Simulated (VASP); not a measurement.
**HgTe (distorted zincblende), PBE single-point calculation: VASP's output and the unnamed code's**

POSCAR

```
Hg Te
 1.0000000000000000
    -0.1342000000000000    3.2902000000000000    3.4780000000000002
     3.1185999999999998    0.0391000000000000    3.3047000000000000
     3.2193999999999998    3.2176999999999998   -0.0617000000000000
 Hg  Te
   1   1
Cartesian
  3.1948244399999997  3.1942461399999997 -0.0393413400000000
  1.5208967999999998  1.6581798099999998  1.6772621699999999
```

VASP ran with the recommended PBE PAW datasets (18 valence electrons in the cell).

From OUTCAR

```
k-points           NKPTS =    112   k-points in BZ     NKDIM =    112   number of bands    NBANDS=     16

   NELECT =      18.0000    total number of electrons

   dimension x,y,z NGX =    36 NGY =   36 NGZ =   36
   dimension x,y,z NGXF=    72 NGYF=   72 NGZF=   72

  energy-cutoff  :      520.00
  volume of cell :       71.53
      direct lattice vectors                 reciprocal lattice vectors
    -0.134200000  3.290200000  3.478000000    -0.148695590  0.151430495  0.138530316
     3.118600000  0.039100000  3.304700000     0.159295871 -0.156424660  0.154124762
     3.219400000  3.217700000 -0.061700000     0.150110253  0.157839323 -0.143524481

 k-points in reciprocal lattice and weights: KPOINTS created by Atomic Simulation Env
   0.00000000  0.00000000  0.00000000       0.005
   0.16666667 -0.00000000 -0.00000000       0.009
   0.33333333 -0.00000000 -0.00000000       0.009
   0.50000000 -0.00000000 -0.00000000       0.005
  -0.00000000  0.16666667  0.00000000       0.009
   0.16666667  0.16666667  0.00000000       0.009
   0.33333333  0.16666667 -0.00000000       0.009
   0.50000000  0.16666667 -0.00000000       0.009
   ...

 E-fermi :   2.6109

 k-point     1 :       0.0000    0.0000    0.0000
  band No.  band energies     occupation
      1      -9.0803      2.00000
      2      -4.5502      2.00000
      3      -4.5433      2.00000
      4      -4.4827      2.00000
      5      -4.0825      2.00000
      6      -4.0549      2.00000
      7       1.5274      2.00000
      8       2.3446      2.00000
      9       2.5873      1.52959
     10       2.6345      0.47054
     11       6.5102      0.00000
     12       6.9286      0.00000
     13       7.2158      0.00000
     14       9.0686      0.00000
     15      11.5849      0.00000
     16      11.9495      0.00000

 k-point     2 :       0.1667   -0.0000   -0.0000
  band No.  band energies     occupation
      1      -8.9775      2.00000
      2      -4.5307      2.00000
      3      -4.5174      2.00000
      4      -4.4215      2.00000
      5      -4.0777      2.00000
      6      -4.0583      2.00000
      7       0.0670      2.00000
      8       2.3038      2.00000
      9       2.4023      1.99994
     10       3.3077      0.00000
     11       6.6666      0.00000
     12       7.2518      0.00000
     13       7.4763      0.00000
     14      10.0813      0.00000
     15      11.1756      0.00000
     16      11.3857      0.00000

 k-point     3 :       0.3333   -0.0000   -0.0000
  band No.  band energies     occupation
      1      -8.7579      2.00000
      2      -4.4942      2.00000
      3      -4.4686      2.00000
      4      -4.1785      2.00000
      5      -4.0615      2.00000
      6      -4.0505      2.00000
      7      -1.6456      2.00000
      8       1.9330      2.00000
      9       2.0521      2.00000
     10       3.5213      0.00000
     11       7.4647      0.00000
     12       7.7680      0.00000
     13       8.1858      0.00000
     14      10.2857      0.00000
     15      11.3051      0.00000
     16      11.7395      0.00000

 k-point     4 :       0.5000   -0.0000   -0.0000
  band No.  band energies     occupation
      1      -8.6405      2.00000
      2      -4.4787      2.00000
      3      -4.4466      2.00000
      4      -4.0636      2.00000
      5      -4.0482      2.00000
      6      -3.8320      2.00000
      7      -2.5527      2.00000
      8       1.7643      2.00000
      9       1.8960      2.00000
     10       3.4827      0.00000
     11       7.6181      0.00000
     12       7.8848      0.00000
     13       9.1325      0.00000
     14      10.2842      0.00000
     15      11.9468      0.00000
     16      12.5668      0.00000

 k-point     5 :      -0.0000    0.1667    0.0000
  band No.  band energies     occupation
      1      -8.9520      2.00000
      2      -4.5096      2.00000
      3      -4.4992      2.00000
      4      -4.4433      2.00000
      5      -4.0828      2.00000
      6      -4.0607      2.00000
      7       0.2690      2.00000
      8       2.0137      2.00000
      9       2.3050      2.00000
     10       3.2047      0.00000
     11       6.8284      0.00000
     12       6.9916      0.00000
     13       7.3463      0.00000
     14      10.3880      0.00000
     15      10.6749      0.00000
     16      11.2715      0.00000

 k-point     6 :       0.1667    0.1667    0.0000
  band No.  band energies     occupation
      1      -8.9285      2.00000
      2      -4.5158      2.00000
      3      -4.4791      2.00000
      4      -4.4206      2.00000
      5      -4.1038      2.00000
      6      -4.0451      2.00000
      7      -0.0232      2.00000
      8       1.9209      2.00000
      9       1.9691      2.00000
     10       3.8815      0.00000
     11       6.0264      0.00000
     12       7.7292      0.00000
     13       7.8651      0.00000
     14       9.5918      0.00000
     15      10.8207      0.00000
     16      12.4052      0.00000

 ...

  Total        0.6838826      0.6809575      0.3203125      0.2443272     -0.4012493      0.7792205
  in kB       15.3184256     15.2529046      7.1747437      5.4727356     -8.9876633     17.4539175
  external PRESSURE =      12.5820246 kB  Pullay stress =       0.0000000 kB

 POSITION                                       TOTAL-FORCE (eV/Angst)
 -----------------------------------------------------------------------------------
      3.19482      3.19425     -0.03934         0.089023     -0.139640     -0.089594
      1.52090      1.65818      1.67726        -0.089023      0.139640      0.089594
 -----------------------------------------------------------------------------------
    total drift:                                0.000153      0.000519     -0.000336

  FREE ENERGIE OF THE ION-ELECTRON SYSTEM (eV)
  ---------------------------------------------------
  free  energy   TOTEN  =        -3.5930636065 eV

  energy  without entropy=       -3.5928614145  energy(sigma->0) =       -3.59296251
```

The two codes use different PAW datasets and cutoffs. VASP's cell holds 18 valence electrons and the unnamed code's 36. The unnamed code's stress includes a Pulay correction; VASP's doesn't.

**Question.** What does the unnamed code give for the same cell and level of theory?

**Answer.** gap between bands v and c on the k mesh 0.05 eV; least direct gap on the k mesh 0.05 eV; pressure 1.2 GPa; largest force 0.18 eV/Å.

The unnamed code printed

```
SCF 1 converged in 6 iterations: F = -20793.692259 eV  dr2 = 1.21e-8
  greatest PAW one-centre occupation: 1.000 electrons in one spin orbital (limit 2), on the Hg atom at site 0 (counted from 0), in its partial waves of l = 0
SCF converged after 6 iterations
Free energy (F): -20793.692259 eV
Harris-Foulkes:  -20793.692259 eV  (|F-HF|=5.70e-8)
Internal energy: -20793.692055 eV  (E = F + TS)
E sigma→0 (E₀):  -20793.692157 eV
Entropy (-TS):   -0.000203 eV (-0.102 meV/atom)
Fermi energy:    7.937092 eV
--- Per-component energies (eV) ---
  E_band       = -795.447229
  E_kinetic    = 783.418959
  E_local      = -4927.694960  (includes V_loc(G=0)·N_el)
  E_nonlocal   = -237.717638
  E_hartree    = 2386.623784
  E_xc         = -344.186434
  E_vxc        = -365.714305  (∫ρ·V_xc dr)
  E_paw        = -14606.738284  (= ΣΔE_a)
  E_vpaw       = -820.988291  (= ΣTr[D̂ρ^β])
  E_aug_tail   = 0.000721  (compensation charges beyond the density's cutoff)
  E_ewald      = -3847.398204
  E_smearing   = -0.000203  (= −TS)
  E_closure    = -0.000000  (closes the sum)
  Σ components = -20793.692259   (vs F -20793.692259, Δ=0.00e0)
--- Forces (eV/Å), atoms counted from 1 ---
  atom   1  Hg     0.08633938    -0.13543509    -0.08801796
  atom   2  Te    -0.08634567     0.13544681     0.08802253
  max |Σ_I F_I| component: 1.17e-5 eV/Å
--- Stress (GPa, compression-positive) ---
        1.481931       0.540861       1.731875
        0.540861       1.474851      -0.890075
        1.731875      -0.890075       0.667492
  P = ⅓ Tr σ = 1.2081 GPa (12.081 kbar)
--- Band table (eV; the first three rows and the last of 112) ---
  k-point 0: bands = ["-106.8368", "-55.2968", "-55.2958", "-55.2893", "-28.7202", "-28.7154", "-28.7148", "-28.7078", "-28.7032", "-3.7522", "0.7802", "0.7868", "0.8462", "1.2475", "1.2752", "6.8612", "7.6709", "7.9138", "7.9604", "11.8489", "12.2709", "12.5599"]
  k-point 1: bands = ["-106.8368", "-55.2968", "-55.2958", "-55.2893", "-28.7203", "-28.7154", "-28.7147", "-28.7078", "-28.7032", "-3.6346", "0.8124", "0.8351", "0.8858", "1.2480", "1.2699", "5.4508", "7.5001", "7.6752", "8.6197", "12.0469", "12.4568", "12.8623"]
  k-point 2: bands = ["-106.8368", "-55.2968", "-55.2958", "-55.2893", "-28.7204", "-28.7153", "-28.7146", "-28.7078", "-28.7032", "-3.3826", "0.8709", "0.9256", "1.1075", "1.2630", "1.2742", "3.6730", "7.0724", "7.2726", "8.7355", "12.6513", "13.1746", "13.6319"]
  k-point 111: bands = ["-106.8368", "-55.2968", "-55.2959", "-55.2893", "-28.7204", "-28.7152", "-28.7145", "-28.7078", "-28.7031", "-3.2202", "0.9005", "0.9536", "1.2693", "1.2852", "1.5455", "2.7298", "6.7236", "7.0451", "8.4018", "12.7282", "13.0782", "14.6935"]
```

Run time: the PBE single point behind this (2 atoms in its input) took 2.5 min of wall time on one MPI rank of Intel Xeon Platinum 8488C. Command: `mpirun -np 1 vasp_std`. The host was shared with other jobs.
